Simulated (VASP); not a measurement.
Output of a VASP run:

**OUTCAR**
```
 ion  position               nearest neighbor table
   1  0.000  0.000  0.500-   2 2.21   3 2.21   3 2.21   2 2.21   3 2.21   2 2.21
   2  0.333  0.667  0.577-   1 2.21   1 2.21   1 2.21   3 3.12   3 3.12   3 3.12
   3  0.667  0.333  0.423-   1 2.21   1 2.21   1 2.21   2 3.12   2 3.12   2 3.12
  LATTYP: Found a hexagonal cell.
 ALAT       =     3.1256760000
 C/A-ratio  =     5.2920878556
 Subroutine PRICEL returns:
 Original cell was already a primitive cell.
 Subroutine GETGRP returns: Found 12 space group operations
The static configuration has the point symmetry D_3d.
The dynamic configuration has the point symmetry D_3d.
 Subroutine INISYM returns: Found 12 space group operations
 Subroutine IBZKPT returns following result:
 Found     14 irreducible k-points:

 Following reciprocal coordinates:
            Coordinates               Weight
  0.000000  0.000000  0.000000      1.000000
  0.100000  0.000000  0.000000      6.000000
  0.200000  0.000000  0.000000      6.000000
  0.300000  0.000000  0.000000      6.000000
  0.400000  0.000000  0.000000      6.000000
  0.500000  0.000000  0.000000      3.000000
  0.100000  0.100000  0.000000      6.000000
  0.200000  0.100000  0.000000     12.000000
  0.300000  0.100000  0.000000     12.000000
  0.400000  0.100000  0.000000     12.000000
  0.200000  0.200000  0.000000      6.000000
  0.300000  0.200000  0.000000     12.000000
  0.400000  0.200000  0.000000      6.000000
  0.300000  0.300000  0.000000      6.000000
   k-points           NKPTS =     14   k-points in BZ     NKDIM =     14   number of bands    NBANDS=     20
   number of dos      NEDOS =    301   number of ions     NIONS =      3
   total plane-waves  NPLWV =  43200
   dimension x,y,z NGX =    20 NGY =   20 NGZ =  108
   dimension x,y,z NGXF=    40 NGYF=   40 NGZF=  216
   ions per type =               1   2
   PREC   = accura    normal or accurate (medium, high low for compatibility)
   ISTART =      0    job   : 0-new  1-cont  2-samecut
   ICHARG =      2    charge: 1-file 2-atom 10-const
   ISPIN  =      1    spin polarized calculation?
   LNONCOLLINEAR =      F non collinear calculations
   LSORBIT =      F    spin-orbit coupling
   INIWAV =      1    electr: 0-lowe 1-rand  2-diag
   ENCUT  =  400.0 eV  29.40 Ry    5.42 a.u.   5.10  5.10 26.97*2*pi/ulx,y,z
   NELM   =    100;   NELMIN=  2; NELMDL= -5     # of ELM steps
   EDIFF  = 0.1E-05   stopping-criterion for ELM
   LREAL  =      F    real-space projection
   NLSPLINE    = F    spline interpolate recip. space projectors
   LMAXMIX     =    6 max onsite mixed and CHGCAR
   VOSKOWN=      0    Vosko Wilk Nusair interpolation
   EDIFFG = 0.1E-04   stopping-criterion for IOM
   NSW    =      0    number of steps for IOM
   NBLOCK =      1;   KBLOCK =      1    inner block; outer block
   IBRION =     -1    ionic relax: 0-MD 1-quasi-New 2-CG
   NFREE  =      0    steps in history (QN), initial steepest desc. (CG)
   ISIF   =      2    stress and relaxation
   ISYM   =      2    0-nonsym 1-usesym 2-fastsym
   TEIN   =    0.0    initial temperature
   TEBEG  =    0.0;   TEEND  =   0.0 temperature during run
   SMASS  =  -3.00    Nose mass-parameter (am)
   PSTRESS=    0.0 pullay stress
   NELECT =      32.0000    total number of electrons
   EFERMI =   0.00;   METHOD = LEGACY
   ISMEAR =     0;   SIGMA  =   0.20  broadening in eV -4-tet -1-fermi 0-gaus
   IALGO  =     38    algorithm
   LDIAG  =      T    sub-space diagonalisation (order eigenvalues)
   IMIX   =      4    mixing-type and parameters
     AMIX     =   0.40;   BMIX     =  1.00
     AMIX_MAG =   1.60;   BMIX_MAG =  1.00
     AMIN     =   0.10
   GGA     = PS    functional components
   VOSKOWN =     0    Vosko Wilk Nusair interpolation
   LHFCALC =     F    Hartree Fock is set to
   LHFONE  =     F    Hartree Fock one center treatment
   AEXX    =    0.0000 exact exchange contribution
   IVDW    =     0    specifies the selected vdW correction
   LEPSILON=     F    determine dielectric tensor
   LRPA    =     F    only Hartree local field effects (RPA)
...
```

### OSZICAR
```
       N       E                     dE             d eps       ncg     rms          rms(c)
DAV:   1     0.260063717585E+03    0.26006E+03   -0.17819E+04   728   0.118E+03
DAV:   2    -0.231680240704E+02   -0.28323E+03   -0.27691E+03   708   0.362E+02
DAV:   3    -0.367536555073E+02   -0.13586E+02   -0.13004E+02   664   0.770E+01
DAV:   4    -0.374283171362E+02   -0.67466E+00   -0.66088E+00   764   0.153E+01
DAV:   5    -0.374471125087E+02   -0.18795E-01   -0.18740E-01   696   0.251E+00    0.278E+01
DAV:   6    -0.333204251864E+02    0.41267E+01   -0.29394E+01   720   0.324E+01    0.744E+00
DAV:   7    -0.330681070086E+02    0.25232E+00   -0.16684E+00   644   0.794E+00    0.319E+00
DAV:   8    -0.330333622366E+02    0.34745E-01   -0.13733E-01   648   0.257E+00    0.546E-01
DAV:   9    -0.330304773361E+02    0.28849E-02   -0.31075E-02   664   0.960E-01    0.217E-01
DAV:  10    -0.330301003173E+02    0.37702E-03   -0.78380E-03   748   0.680E-01    0.844E-02
DAV:  11    -0.330299816588E+02    0.11866E-03   -0.11935E-03   708   0.230E-01    0.442E-02
DAV:  12    -0.330299061141E+02    0.75545E-04   -0.15130E-04   648   0.611E-02    0.134E-02
DAV:  13    -0.330298800817E+02    0.26032E-04   -0.39172E-05   628   0.269E-02    0.111E-02
DAV:  14    -0.330298722793E+02    0.78024E-05   -0.37552E-05   608   0.348E-02    0.637E-03
DAV:  15    -0.330298990850E+02   -0.26806E-04   -0.88015E-06   576   0.179E-02    0.302E-03
DAV:  16    -0.330299391945E+02   -0.40109E-04   -0.39895E-06   476   0.974E-03    0.386E-03
DAV:  17    -0.330299550520E+02   -0.15858E-04   -0.54307E-06   508   0.125E-02    0.344E-03
DAV:  18    -0.330299638709E+02   -0.88189E-05   -0.12479E-06   384   0.597E-03    0.690E-04
DAV:  19    -0.330299668116E+02   -0.29407E-05   -0.29503E-07   316   0.286E-03    0.266E-04
DAV:  20    -0.330299683980E+02   -0.15863E-05   -0.15946E-07   320   0.189E-03    0.318E-04
DAV:  21    -0.330299685646E+02   -0.16662E-06   -0.32930E-08   316   0.949E-04
   1 F= -.33029969E+02 E0= -.33005591E+02  d E =-.487555E-01
```

OUTCAR:
```
------------------------ aborting loop because EDIFF is reached ----------------------------------------
  FORCE on cell =-STRESS in cart. coord.  units (eV):
  Direction    XX          YY          ZZ          XY          YZ          ZX
  --------------------------------------------------------------------------------------
  Total      -12.5320576    -12.5320593     -7.9506611      0.0000000      0.0000000      0.0000000
  in kB     -143.4641485   -143.4641676    -91.0173615      0.0000000      0.0000000      0.0000000
  external PRESSURE =    -125.9818925 kB  Pullay stress =       0.0000000 kB
  volume of cell :      139.96
      direct lattice vectors                 reciprocal lattice vectors
     3.125676000  0.000000000  0.000000000     0.319930793  0.184712117  0.000000000
    -1.562838000  2.706915000  0.000000000     0.000000000  0.369424234  0.000000000
     0.000000000  0.000000000 16.541352000     0.000000000  0.000000000  0.060454551
  FREE ENERGIE OF THE ION-ELECTRON SYSTEM (eV)
  ---------------------------------------------------
  free  energy   TOTEN  =       -33.0299685646 eV

  energy  without entropy=      -32.9812131023  energy(sigma->0) =      -33.00559083
```
(Selected blocks of OUTCAR.)

File POSCAR:
```
W2C
1
    3.1256760000     0.0000000000     0.0000000000
   -1.5628380000     2.7069150000     0.0000000000
    0.0000000000     0.0000000000    16.5413520000
C W
1 2
Direct
  0.0000000000   0.0000000000   0.5000000000
  0.3333330000   0.6666670000   0.5768180000
  0.6666670000   0.3333330000   0.4231820000
```

Task: Write an INCAR and KPOINTS that could have produced this output.

Result: This is not unique; one that fits is the input of the run itself, PBEsol GGA, plane waves, VASP's PBE PAW potentials (set 64).

KPOINTS:
```
Automatic mesh
0
Gamma
 10 10 1
0 0 0
```

INCAR:
```
# general
SYSTEM  = W2C
PREC    = Accurate
ENCUT   = 400
LREAL   = .FALSE.
LASPH   = .TRUE.

# electronic loop
EDIFF   = 1E-6
NELM    = 100
ALGO    = Normal
LMAXMIX = 6

# smearing
ISMEAR  = 0
SIGMA   = 0.2

# functional
GGA     = PS

# ions
ISIF    = 2

# output
LWAVE   = .FALSE.
LCHARG  = .FALSE.
```

POTCAR, in this order: C W_sv (PBE.64 set). Program: vasp_std.

At this cut-off the stress carries a Pulay error, which pulls relaxed volumes low. The cell holds a wide vacuum, so values per volume refer to the whole cell.

The cell is a sheet with vacuum, built from a generated structure.
